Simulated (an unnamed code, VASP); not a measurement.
# Cross-check of SnO2 between VASP and the unnamed code, part 3 of 3

Aim: how closely do two programs agree when they are given the same cell, functional and k mesh? The cell is taken from a series of runs on this material, whose earlier steps may have relaxed, scaled, displaced or heated it; both programs get it as it stands.

VASP 6.6.1 and the unnamed code.

So far: unnamed code: zone-centre phonons, PBE, pair 1; VASP: zone-centre phonons, PBE, pair 1; Differences; the unnamed code: zone-centre phonons, PBE, pair 2; VASP: zone-centre phonons, PBE, pair 2; Side by side.

**8. The unnamed code: zone-centre phonons, PBE, pair 3**

Level of this step: the unnamed code beside VASP: Kohn-Sham DFT, plane waves, PBE (unnamed code).

Second derivatives magnify differences that forces hide, and they need a tight electronic threshold.

The cell is taken from a series of runs on this material, whose earlier steps may have relaxed, scaled, displaced or heated it; both programs get it as it stands.

Contents of input.yaml:

```yaml
crystal:
  lattice:
    - [3.3240953216, 0.0, 0.0]
    - [-1.6620476608, 2.7949038768, 0.0]
    - [0.0, 0.0, 28.308]
  atoms:
    - { symbol: Sn, position: [0.0, 0.0, 0.3532570298] }
    - { symbol: O, position: [0.333168318, 0.6663366361, 0.3882422368] }
    - { symbol: O, position: [0.666831682, 0.3336633639, 0.3182718228] }
  periodic: [true, true, false]
kpoints:
  mp_grid: { grid: [9, 9, 1] }
hamiltonian:
  xc: pbe
  pseudopotentials: { kind: paw, paw: { folder: soft_1 } }
scf:
  occupations: { method: fixed }
output:
  eigenvalues: true
phonons:
  method: dfpt
```

Run with:

```console
> dft run input.yaml --threads 4 --pin off --max-ram 16384MiB --backend cpu --events-out ev --progress --plain --runs-dir out
```

Numbers of over 12 decimals in the logs are rounded to 6 here.

Output:

```text
[...]
Crystal: 3 atoms, lattice volume = 262.996 Å³
Basis set: ecut = 420 eV, 5235 PW (Γ), exchange–correlation on 48×48×384 points (8 copies of the dense FFT grid, shifted against one another)
Bands: 17, of which v1, the nominal top of the filled ones, is band 13 counted from 1 (12 counted from 0)
Symmetry: 4 space group operations
[...]
k-point 2: bands = [... 9 lower, -10.3454, -9.3897, -8.7363, -8.3237, -4.1364, -1.5606, 0.3408, 0.7734]
  k-point 24: bands = [... 9 lower, -10.9698, -9.8144, -8.6843, -8.1623, -2.7791, 0.0946, 0.7748, 2.3883]
[...]
ASR residual: 2.178e-4 → 0.000e0 eV/Å²; symmetrization residual: 1.374e-5 eV/Å²
[...]
ASR residual per site (eV/Å²): 2.18e-4 8.65e-5 8.72e-5
  Γ frequencies (cm⁻¹): 0.00 0.00 0.00 344.71 380.07 417.84 432.39 462.37 506.93
[...]
[key lines of the parts left out:]
SCF converged after 10 iterations
Free energy (F): -7158.583893 eV
Fermi energy:    -8.162293 eV
```

The job ended after 29 s (4 threads of Arm Neoverse V2, shared host; peak memory 0.81 GiB).

**9. VASP: zone-centre phonons, PBE, pair 3**

The same cell, functional and mesh now go to VASP, with its own data sets.

Contents of INCAR:

```
SYSTEM = SnO2
PREC = Accurate
ENCUT = 600
EDIFF = 1E-08
NELM = 120
ISMEAR = 0
SIGMA = 0.01
LREAL = .FALSE.
ALGO = Normal
GGA = PE
NBANDS = 19
LORBIT = 11
LWAVE = .FALSE.
LCHARG = .FALSE.
ISIF = 2
IBRION = 8
LASPH = .TRUE.
GGA_COMPAT = .FALSE.
EFERMI = MIDGAP
NELMDL = -8
KPAR = 2
```

Contents of POSCAR:

```
SnO2
1.0
    3.3240953216      0.0000000000      0.0000000000
   -1.6620476608      2.7949038768      0.0000000000
    0.0000000000      0.0000000000     28.3080000000
Sn O
1 2
Direct
    0.0000000000      0.0000000000      0.3532570298
    0.3331683180      0.6663366361      0.3882422368
    0.6668316820      0.3336633639      0.3182718228
```

Contents of KPOINTS:

```
Automatic mesh
0
Gamma
9 9 1
0 0 0
```

The projector-augmented-wave data sets are Sn_d and O (PBE family, release 64).

Run with:

```console
> mpirun -np 2 vasp_std
```

Output:

```text
[... set-up lines as in an earlier step ...]
 entering main loop
       N       E                     dE             d eps       ncg     rms          rms(c)
DAV:   1     0.247562813199E+03    0.24756E+03   -0.12251E+04  1102   0.123E+03
DAV:   2     0.179461032513E+02   -0.22962E+03   -0.22101E+03  1308   0.277E+02
DAV:   3    -0.202491554551E+02   -0.38195E+02   -0.37755E+02  1240   0.133E+02
DAV:   4    -0.211896466257E+02   -0.94049E+00   -0.93986E+00  1319   0.251E+01
[...]
DAV:  25    -0.181621006944E+02   -0.23665E-06   -0.23095E-09   964   0.206E-04    0.424E-05
DAV:  26    -0.181621007058E+02   -0.11425E-07    0.95967E-12  1177   0.943E-05    0.658E-06
DAV:  27    -0.181621007139E+02   -0.81513E-08    0.82021E-11   825   0.613E-05
   1 F= -.18162101E+02 E0= -.18162101E+02  d E =0.000000E+00
 Linear response reoptimize wavefunctions to high precision
DAV:   1    -0.181621007197E+02   -0.57680E-08    0.10712E-10   942   0.418E-05
DAV:   2    -0.181621007197E+02    0.10914E-10    0.11838E-10  1002   0.132E-05
 Linear response DOF=           6
 Linear response progress:
[...]
RMM:  14    -0.359069299346E+00   -0.10900E-07   -0.73646E-09  1995   0.474E-05    0.234E-06
RMM:  15    -0.359069270040E+00    0.29306E-07   -0.15393E-08  1947   0.438E-05    0.881E-07
RMM:  16    -0.359069267489E+00    0.25509E-08   -0.27678E-08  1865   0.381E-05    0.473E-07
 first order change of Fermi-energy   0.10841E+00
 force on displaced ion       2 direction 2 :   0.000  -9.113  -0.556
 Linear response progress:
  Degree of freedom:   6/  6
       N       E                     dE             d eps       ncg     rms          rms(c)
RMM:   1    -0.407831103789E+00   -0.40783E+00    0.21021E-01  2008   0.404E+00
RMM:   2    -0.395537523331E+00    0.12294E-01   -0.13758E-02  1686   0.100E+00    0.186E-01
RMM:   3    -0.396440817116E+00   -0.90329E-03   -0.21504E-03  1848   0.315E-01    0.807E-02
RMM:   4    -0.397085089669E+00   -0.64427E-03   -0.31189E-04  1805   0.126E-01    0.398E-02
[...]
RMM:  19    -0.397278982719E+00    0.21881E-07    0.14188E-08  1969   0.778E-05    0.157E-06
RMM:  20    -0.397278966581E+00    0.16137E-07    0.59047E-08  1943   0.706E-05    0.972E-07
RMM:  21    -0.397278966973E+00   -0.39204E-09    0.23227E-08  1951   0.612E-05    0.513E-07
 first order change of Fermi-energy  -0.17330E+01
 force on displaced ion       2 direction 3 :   0.000  -0.560 -12.070
 Linear response finished
```

OUTCAR, selected parts (step 9):

```text
  Total       -1.8389969     -0.4343342      0.0127745      0.0000000      0.0126681      0.0000000
  in kB      -11.2031992     -2.6459707      0.0778225      0.0000000      0.0771745      0.0000000
  external PRESSURE =      -4.5904491 kB  Pullay stress =       0.0000000 kB

 POSITION                                       TOTAL-FORCE (eV/Angst)
 -----------------------------------------------------------------------------------
      0.00000      0.00000     10.00000         0.000000      0.000000     -0.000000
     -0.00000      1.86235     10.99036        -0.000000      0.006371      0.048712
      1.66205      0.93256      9.00964         0.000000     -0.006371     -0.048712
 -----------------------------------------------------------------------------------
    total drift:                                0.000000     -0.000007      0.000010

[... 1 part as in an earlier step ...]

[... 1 further part left out ...]
```

**10. Differences**

Compared:

```
             quantity  unnamed  VASP  difference
optical mode 1 (cm⁻¹)   344.7  350.2     -1.58 %
optical mode 2 (cm⁻¹)   380.1  385.0     -1.29 %
optical mode 3 (cm⁻¹)   417.8  420.6     -0.66 %
optical mode 4 (cm⁻¹)   432.4  435.0     -0.61 %
optical mode 5 (cm⁻¹)   462.4  462.2     +0.04 %
optical mode 6 (cm⁻¹)   506.9  504.3     +0.52 %
```

Modes are paired by rising frequency, not by their patterns, so a pair may set unlike modes beside each other; they are those without the splitting of longitudinal modes. Where the cell holds vacuum, a pressure given here is an average over it and none of the material.

**11. Results**

| Property | Result |
| --- | --- |
| r.m.s. difference of the optical zone-centre modes, each program's sorted by frequency (zone-centre phonons, PBE, pair 1) | 3.5 cm⁻¹ |
| difference in optical mode 1 (zone-centre phonons, PBE, pair 1) | -1.4 % |
| r.m.s. difference of the optical zone-centre modes, each program's sorted by frequency (zone-centre phonons, PBE, pair 2) | 3.6 cm⁻¹ |
| difference in optical mode 1 (zone-centre phonons, PBE, pair 2) | -1.4 % |
| r.m.s. difference of the optical zone-centre modes, each program's sorted by frequency (zone-centre phonons, PBE, pair 3) | 3.6 cm⁻¹ |
| difference in optical mode 1 (zone-centre phonons, PBE, pair 3) | -1.6 % |

**Reading.** The r.m.s. difference of the optical zone-centre modes, each program's sorted by frequency is 3.5 cm⁻¹ (zone-centre phonons, PBE, pair 1). Among the rows given in per cent, the largest difference of the zone-centre phonons, PBE, pair 1 pair is in optical mode 1, -1.4 %. Among the rows given in per cent, the largest difference of the zone-centre phonons, PBE, pair 2 pair is in optical mode 1, -1.4 %. Among the rows given in per cent, the largest difference of the zone-centre phonons, PBE, pair 3 pair is in optical mode 1, -1.6 %. 1 further pair of this series is not shown here. How closely two codes agree says nothing of how well the functional describes the real material.

[Lines on the potential files, build, host, timing and source positions are cut from VASP's logs without a mark.]

[Logs are printed without paths, hosts, clocks, repeated set-up lines and the standing remarks that a program may print on its own settings, such as how far it seeks lower states.]

[Hosts, paths, dates, database ids (printed as entryN), source tags and the programs' standing remarks are cut or masked in the printed files.]

[VASP runs that did not converge can be left out without a line of their own.]
